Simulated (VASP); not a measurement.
Computed with r2SCAN meta-GGA, VASP's PBE PAW potentials (set 64) (plane waves; VASP 6.6.1).

Gaps are without spin-orbit coupling. CoF2 was run ferromagnetic, though its ground state is antiferromagnetic. BeTe (usually zinc blende) and TlGaSe2 (usually layered and monoclinic) are in other structures than their usual ones.

**Question.** Order these relaxed crystals by band gap, smallest first: BeTe, P6_3mc (186); TlGaSe2, I4/mcm (140); CaCl2, Pnnm (58); CoF2, P4_2/mnm (136).

**Answer.** TlGaSe2, I4/mcm (140) (0.84 eV), CoF2, P4_2/mnm (136) (1.62 eV), BeTe, P6_3mc (186) (2.57 eV), CaCl2, Pnnm (58) (6.02 eV)
